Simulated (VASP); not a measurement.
# CBrCl₂F: anharmonic free energy of a molecule in internal coordinates

CBrCl₂F, molecule in box, 5 atoms in the cell. PBE, thermodynamic integration from a harmonic reference in internal coordinates; PAW potentials F, C, Cl, Br (PBE set).

Temperature (K): 300; Time per coupling point (ps): 150; Force field (from an earlier run): trained on the fly.

## Input

INCAR.step1:
```
SYSTEM = CBrCl2F
PREC = Normal
ENCUT = 400
ISYM = 0
ISMEAR = 0
SIGMA = 0.05
LWAVE = .FALSE.
LCHARG = .FALSE.
ML_LMLFF = .TRUE.
ML_MODE = run
NWRITE = 0
IBRION = 0
ISIF = 2
TEBEG = 300
POTIM = 0.7
RANDOM_SEED = 207447 0 0
MDALGO = 1
ANDERSEN_PROB = 0.014
TILAMBDA = 0.019855
NSW = 214290
ML_OUTBLOCK = 10
```

INCAR.step2, as INCAR.step1 but for:
```
- RANDOM_SEED = 207447 0 0
- TILAMBDA = 0.019855
+ RANDOM_SEED = 403956 0 0
+ TILAMBDA = 0.101667
```

INCAR.step3 to INCAR.step8 change the same tags again: RANDOM_SEED = 714302 0 0, 636577 0 0, 617657 0 0, 58752 0 0, 466045 0 0, 423284 0 0; TILAMBDA = 0.237234, 0.408283, 0.591717, 0.762766, 0.898333, 0.980145.

KPOINTS:
```
k-points
0
Gamma
  1 1 1
```

ICONST:
```
R 1 2 3
R 2 4 3
R 2 3 3
R 2 5 3
A 4 2 3 3
A 4 2 5 3
A 4 2 1 3
A 3 2 5 3
A 3 2 1 3
A 5 2 1 3
```

POSCAR:
```
CBrCl2F
   1.00000000000000
     9.0000000000000000    0.0000000000000000    0.0000000000000000
     0.0000000000000000    9.0000000000000000    0.0000000000000000
     0.0000000000000000    0.0000000000000000    8.5000000000000000
  F               C               Cl              Br
     1     1     2     1
Direct
     0.4050991619468655    0.5436775344654549    0.5477386033178659
     0.5105488820799594    0.4712977721418222    0.4615532501088039
     0.6532626092743967    0.4127761619255382    0.5894888892041455
     0.4262032528633988    0.3187757588330946    0.3666969571451468
     0.5886583138353801    0.6129061026340920    0.3056928802240421
```

Commands (each step's output is kept before the next begins):
```
cat potpaw_PBE.64/F/POTCAR potpaw_PBE.64/C/POTCAR potpaw_PBE.64/Cl/POTCAR potpaw_PBE.64/Br/POTCAR > POTCAR
cp ../ML_FF ML_FF
cp ../HESSEMAT HESSEMAT
cp ../POSCAR.min POSCAR
cp INCAR.step1 INCAR
mpirun -np 4 vasp_gam > vasp.out
cp ../POSCAR.min POSCAR
cp INCAR.step2 INCAR
mpirun -np 4 vasp_gam > vasp.out
cp ../POSCAR.min POSCAR
cp INCAR.step3 INCAR
mpirun -np 4 vasp_gam > vasp.out
cp ../POSCAR.min POSCAR
cp INCAR.step4 INCAR
mpirun -np 4 vasp_gam > vasp.out
cp ../POSCAR.min POSCAR
cp INCAR.step5 INCAR
mpirun -np 4 vasp_gam > vasp.out
cp ../POSCAR.min POSCAR
cp INCAR.step6 INCAR
mpirun -np 4 vasp_gam > vasp.out
cp ../POSCAR.min POSCAR
cp INCAR.step7 INCAR
mpirun -np 4 vasp_gam > vasp.out
cp ../POSCAR.min POSCAR
cp INCAR.step8 INCAR
mpirun -np 4 vasp_gam > vasp.out
```

## Result

- Anharmonic free energy (meV a molecule): 15.3
- Standard error (meV a molecule): 0.63

Integrand over the coupling parameter:

| Lambda | Weight | Integrand (meV/atom) | Standard error |
|---|---|---|---|
| 0.0199 | 0.0506 | 3.62 | 0.28 |
| 0.1017 | 0.1112 | 3.83 | 0.29 |
| 0.2372 | 0.1569 | 3.58 | 0.22 |
| 0.4083 | 0.1813 | 3.32 | 0.41 |
| 0.5917 | 0.1813 | 2.62 | 0.29 |
| 0.7628 | 0.1569 | 2.83 | 0.40 |
| 0.8983 | 0.1112 | 2.37 | 0.28 |
| 0.9801 | 0.0506 | 2.18 | 0.27 |

ICONST:
```
R 1 2 3
R 2 4 3
R 2 3 3
R 2 5 3
A 4 2 3 3
A 4 2 5 3
A 4 2 1 3
A 3 2 5 3
A 3 2 1 3
A 5 2 1 3
```

REPORT:
```
TILAMBDA =  0.98014500
                MDALGO =   1
         ANDERSEN_PROB =  0.01400000
               SCALING =       0
                 CNEXP =     9.000   14.000
           RANDOM_SEED =            423284                0                0

   original number of atomic DOF:         12
   number of independent constraints:      0
   number of active DOF:                  12

  Atomic velocities initialized by STEP_tb

========================================
         MD step No.      10
========================================

  >Thermodynamic Integration
              E(lambda=0)       E(lambda=1)         E(1)-E(0)
   e_ti>   -0.18606377E+02   -0.18605631E+02    0.74576933E-03

  >Harmonic_coord
   hc> R          1.37501         1.36444
   hc> R          1.78927         1.76370
   hc> R          1.79129         1.76344
   hc> R          1.90760         1.96815
   hc> A          1.88399         1.94222
   hc> A          1.93502         1.92837
   hc> A          1.87427         1.89405
   hc> A          1.97137         1.92660
   hc> A          1.88761         1.89454
   hc> A          1.90849         1.87621

  >Energies
[... 20 lines left out ...]

  >Harmonic_coord
   hc> R          1.34670         1.36444
   hc> R          1.69037         1.76370
   hc> R          1.79639         1.76344
   hc> R          1.98155         1.96815
   hc> A          1.87916         1.94222
   hc> A          2.01342         1.92837
   hc> A          1.95442         1.89405
   hc> A          1.84299         1.92660
   hc> A          1.94394         1.89454
   hc> A          1.82776         1.87621

  >Energies
                    E_tot             E_pot             E_kin               EPS                ES
   e_b>   -0.18363991E+02   -0.18498965E+02    0.13497460E+00    0.00000000E+00    0.00000000E+00

  >Temperature
               T_sim     T_inst
   tmprt>    300.000    261.051

  >Thermostat, num. of collisions:                0

           RANDOM_SEED =            423284           785916                8
```

REPORT.step1:
```
TILAMBDA =  0.01985500
                MDALGO =   1
         ANDERSEN_PROB =  0.01400000
               SCALING =       0
                 CNEXP =     9.000   14.000
           RANDOM_SEED =            207447                0                0

   original number of atomic DOF:         12
   number of independent constraints:      0
   number of active DOF:                  12

  Atomic velocities initialized by STEP_tb

========================================
         MD step No.      10
========================================

  >Thermodynamic Integration
              E(lambda=0)       E(lambda=1)         E(1)-E(0)
   e_ti>   -0.18611408E+02   -0.18611061E+02    0.34749724E-03

  >Harmonic_coord
   hc> R          1.34353         1.36444
   hc> R          1.74402         1.76370
   hc> R          1.74666         1.76344
   hc> R          2.00357         1.96815
   hc> A          1.95106         1.94222
   hc> A          1.91150         1.92837
   hc> A          1.95260         1.89405
   hc> A          1.92877         1.92660
   hc> A          1.90004         1.89454
   hc> A          1.81538         1.87621

  >Energies
[... 20 lines left out ...]

  >Harmonic_coord
   hc> R          1.37431         1.36444
   hc> R          1.75495         1.76370
   hc> R          1.73316         1.76344
   hc> R          2.02429         1.96815
   hc> A          2.09125         1.94222
   hc> A          1.92724         1.92837
   hc> A          1.94004         1.89405
   hc> A          1.83971         1.92660
   hc> A          1.77941         1.89454
   hc> A          1.86985         1.87621

  >Energies
                    E_tot             E_pot             E_kin               EPS                ES
   e_b>   -0.18294986E+02   -0.18439291E+02    0.14430484E+00    0.00000000E+00    0.00000000E+00

  >Temperature
               T_sim     T_inst
   tmprt>    300.000    279.096

  >Thermostat, num. of collisions:                0

           RANDOM_SEED =            207447           785915                8
```

REPORT.step2:
```
TILAMBDA =  0.10166700
                MDALGO =   1
         ANDERSEN_PROB =  0.01400000
               SCALING =       0
                 CNEXP =     9.000   14.000
           RANDOM_SEED =            403956                0                0

   original number of atomic DOF:         12
   number of independent constraints:      0
   number of active DOF:                  12

  Atomic velocities initialized by STEP_tb

========================================
         MD step No.      10
========================================

  >Thermodynamic Integration
              E(lambda=0)       E(lambda=1)         E(1)-E(0)
   e_ti>   -0.18586100E+02   -0.18590167E+02   -0.40671080E-02

  >Harmonic_coord
   hc> R          1.41382         1.36444
   hc> R          1.79485         1.76370
   hc> R          1.71888         1.76344
   hc> R          1.95141         1.96815
   hc> A          1.93578         1.94222
   hc> A          1.92708         1.92837
   hc> A          1.84700         1.89405
   hc> A          1.95813         1.92660
   hc> A          1.88684         1.89454
   hc> A          1.90497         1.87621

  >Energies
[... 20 lines left out ...]

  >Harmonic_coord
   hc> R          1.38859         1.36444
   hc> R          1.85596         1.76370
   hc> R          1.79502         1.76344
   hc> R          1.89197         1.96815
   hc> A          1.88366         1.94222
   hc> A          1.98471         1.92837
   hc> A          1.96216         1.89405
   hc> A          1.91944         1.92660
   hc> A          1.90248         1.89454
   hc> A          1.80988         1.87621

  >Energies
                    E_tot             E_pot             E_kin               EPS                ES
   e_b>   -0.18335178E+02   -0.18458296E+02    0.12311798E+00    0.00000000E+00    0.00000000E+00

  >Temperature
               T_sim     T_inst
   tmprt>    300.000    238.119

  >Thermostat, num. of collisions:                0

           RANDOM_SEED =            403956           785915                8
```

REPORT.step3:
```
TILAMBDA =  0.23723400
                MDALGO =   1
         ANDERSEN_PROB =  0.01400000
               SCALING =       0
                 CNEXP =     9.000   14.000
           RANDOM_SEED =            714302                0                0

   original number of atomic DOF:         12
   number of independent constraints:      0
   number of active DOF:                  12

  Atomic velocities initialized by STEP_tb

========================================
         MD step No.      10
========================================

  >Thermodynamic Integration
              E(lambda=0)       E(lambda=1)         E(1)-E(0)
   e_ti>   -0.18626556E+02   -0.18627848E+02   -0.12923611E-02

  >Harmonic_coord
   hc> R          1.36374         1.36444
   hc> R          1.75129         1.76370
   hc> R          1.81037         1.76344
   hc> R          1.94170         1.96815
   hc> A          1.93784         1.94222
   hc> A          1.94498         1.92837
   hc> A          1.89648         1.89405
   hc> A          1.93473         1.92660
   hc> A          1.86990         1.89454
   hc> A          1.87687         1.87621

  >Energies
[... 20 lines left out ...]

  >Harmonic_coord
   hc> R          1.39022         1.36444
   hc> R          1.79426         1.76370
   hc> R          1.75759         1.76344
   hc> R          1.94504         1.96815
   hc> A          1.94693         1.94222
   hc> A          1.91097         1.92837
   hc> A          1.86324         1.89405
   hc> A          2.00037         1.92660
   hc> A          1.89903         1.89454
   hc> A          1.83502         1.87621

  >Energies
                    E_tot             E_pot             E_kin               EPS                ES
   e_b>   -0.18409013E+02   -0.18586319E+02    0.17730567E+00    0.00000000E+00    0.00000000E+00

  >Temperature
               T_sim     T_inst
   tmprt>    300.000    342.922

  >Thermostat, num. of collisions:                0

           RANDOM_SEED =            714302           785915                8
```

REPORT.step4:
```
TILAMBDA =  0.40828300
                MDALGO =   1
         ANDERSEN_PROB =  0.01400000
               SCALING =       0
                 CNEXP =     9.000   14.000
           RANDOM_SEED =            636577                0                0

   original number of atomic DOF:         12
   number of independent constraints:      0
   number of active DOF:                  12

  Atomic velocities initialized by STEP_tb

========================================
         MD step No.      10
========================================

  >Thermodynamic Integration
              E(lambda=0)       E(lambda=1)         E(1)-E(0)
   e_ti>   -0.18617776E+02   -0.18617839E+02   -0.63451239E-04

  >Harmonic_coord
   hc> R          1.39127         1.36444
   hc> R          1.77370         1.76370
   hc> R          1.77597         1.76344
   hc> R          1.91588         1.96815
   hc> A          1.93296         1.94222
   hc> A          1.95442         1.92837
   hc> A          1.86544         1.89405
   hc> A          1.95572         1.92660
   hc> A          1.89336         1.89454
   hc> A          1.85704         1.87621

  >Energies
[... 20 lines left out ...]

  >Harmonic_coord
   hc> R          1.37463         1.36444
   hc> R          1.76047         1.76370
   hc> R          1.82079         1.76344
   hc> R          1.95712         1.96815
   hc> A          1.88797         1.94222
   hc> A          1.86476         1.92837
   hc> A          1.85690         1.89405
   hc> A          1.94166         1.92660
   hc> A          1.90277         1.89454
   hc> A          2.00430         1.87621

  >Energies
                    E_tot             E_pot             E_kin               EPS                ES
   e_b>   -0.18465507E+02   -0.18529404E+02    0.63897391E-01    0.00000000E+00    0.00000000E+00

  >Temperature
               T_sim     T_inst
   tmprt>    300.000    123.582

  >Thermostat, num. of collisions:                0

           RANDOM_SEED =            636577           785916                8
```

REPORT.step5:
```
TILAMBDA =  0.59171700
                MDALGO =   1
         ANDERSEN_PROB =  0.01400000
               SCALING =       0
                 CNEXP =     9.000   14.000
           RANDOM_SEED =            617657                0                0

   original number of atomic DOF:         12
   number of independent constraints:      0
   number of active DOF:                  12

  Atomic velocities initialized by STEP_tb

========================================
         MD step No.      10
========================================

  >Thermodynamic Integration
              E(lambda=0)       E(lambda=1)         E(1)-E(0)
   e_ti>   -0.18617041E+02   -0.18617509E+02   -0.46823014E-03

  >Harmonic_coord
   hc> R          1.36456         1.36444
   hc> R          1.76905         1.76370
   hc> R          1.79969         1.76344
   hc> R          1.93805         1.96815
   hc> A          1.93118         1.94222
   hc> A          1.97775         1.92837
   hc> A          1.90744         1.89405
   hc> A          1.92799         1.92660
   hc> A          1.83546         1.89454
   hc> A          1.87765         1.87621

  >Energies
[... 20 lines left out ...]

  >Harmonic_coord
   hc> R          1.35055         1.36444
   hc> R          1.81895         1.76370
   hc> R          1.80857         1.76344
   hc> R          2.05514         1.96815
   hc> A          1.91237         1.94222
   hc> A          1.92105         1.92837
   hc> A          1.90914         1.89405
   hc> A          1.87546         1.92660
   hc> A          2.00590         1.89454
   hc> A          1.83760         1.87621

  >Energies
                    E_tot             E_pot             E_kin               EPS                ES
   e_b>   -0.18355771E+02   -0.18489558E+02    0.13378730E+00    0.00000000E+00    0.00000000E+00

  >Temperature
               T_sim     T_inst
   tmprt>    300.000    258.755

  >Thermostat, num. of collisions:                0

           RANDOM_SEED =            617657           785915                8
```

REPORT.step6:
```
TILAMBDA =  0.76276600
                MDALGO =   1
         ANDERSEN_PROB =  0.01400000
               SCALING =       0
                 CNEXP =     9.000   14.000
           RANDOM_SEED =             58752                0                0

   original number of atomic DOF:         12
   number of independent constraints:      0
   number of active DOF:                  12

  Atomic velocities initialized by STEP_tb

========================================
         MD step No.      10
========================================

  >Thermodynamic Integration
              E(lambda=0)       E(lambda=1)         E(1)-E(0)
   e_ti>   -0.18608698E+02   -0.18608990E+02   -0.29179265E-03

  >Harmonic_coord
   hc> R          1.33843         1.36444
   hc> R          1.76516         1.76370
   hc> R          1.75310         1.76344
   hc> R          2.01443         1.96815
   hc> A          1.98948         1.94222
   hc> A          1.88498         1.92837
   hc> A          1.90388         1.89405
   hc> A          1.92393         1.92660
   hc> A          1.92507         1.89454
   hc> A          1.82921         1.87621

  >Energies
[... 20 lines left out ...]

  >Harmonic_coord
   hc> R          1.43449         1.36444
   hc> R          1.72990         1.76370
   hc> R          1.76786         1.76344
   hc> R          2.05248         1.96815
   hc> A          2.05489         1.94222
   hc> A          1.94176         1.92837
   hc> A          1.88531         1.89405
   hc> A          1.91392         1.92660
   hc> A          1.76585         1.89454
   hc> A          1.88787         1.87621

  >Energies
                    E_tot             E_pot             E_kin               EPS                ES
   e_b>   -0.18133471E+02   -0.18426452E+02    0.29298115E+00    0.00000000E+00    0.00000000E+00

  >Temperature
               T_sim     T_inst
   tmprt>    300.000    566.647

  >Thermostat, num. of collisions:                0

           RANDOM_SEED =             58752           785915                8
```

REPORT.step7:
```
TILAMBDA =  0.89833300
                MDALGO =   1
         ANDERSEN_PROB =  0.01400000
               SCALING =       0
                 CNEXP =     9.000   14.000
           RANDOM_SEED =            466045                0                0

   original number of atomic DOF:         12
   number of independent constraints:      0
   number of active DOF:                  12

  Atomic velocities initialized by STEP_tb

========================================
         MD step No.      10
========================================

  >Thermodynamic Integration
              E(lambda=0)       E(lambda=1)         E(1)-E(0)
   e_ti>   -0.18586903E+02   -0.18583110E+02    0.37937637E-02

  >Harmonic_coord
   hc> R          1.37970         1.36444
   hc> R          1.74975         1.76370
   hc> R          1.69469         1.76344
   hc> R          2.00307         1.96815
   hc> A          1.98487         1.94222
   hc> A          1.90979         1.92837
   hc> A          1.84886         1.89405
   hc> A          1.96382         1.92660
   hc> A          1.92331         1.89454
   hc> A          1.82275         1.87621

  >Energies
[... 20 lines left out ...]

  >Harmonic_coord
   hc> R          1.34577         1.36444
   hc> R          1.72416         1.76370
   hc> R          1.73460         1.76344
   hc> R          2.07659         1.96815
   hc> A          1.92866         1.94222
   hc> A          1.94760         1.92837
   hc> A          1.91080         1.89405
   hc> A          1.89891         1.92660
   hc> A          1.87914         1.89454
   hc> A          1.89718         1.87621

  >Energies
                    E_tot             E_pot             E_kin               EPS                ES
   e_b>   -0.18372800E+02   -0.18536311E+02    0.16351184E+00    0.00000000E+00    0.00000000E+00

  >Temperature
               T_sim     T_inst
   tmprt>    300.000    316.244

  >Thermostat, num. of collisions:                0

           RANDOM_SEED =            466045           785915                8
```

Limits: ML_FF is the force field of an earlier training run on this subject; POSCAR.min is its relaxed minimum; HESSEMAT holds the Hessian at that minimum; forces come from a force field fitted to DFT on this subject alone; the box is small, so the result also holds how the molecule's energy changes with its orientation towards its periodic images, which isn't anharmonicity.

VASP 6.6.1 took 1500 s on 4 cores (AMD EPYC 7R43 (Zen 3)), a shared host.
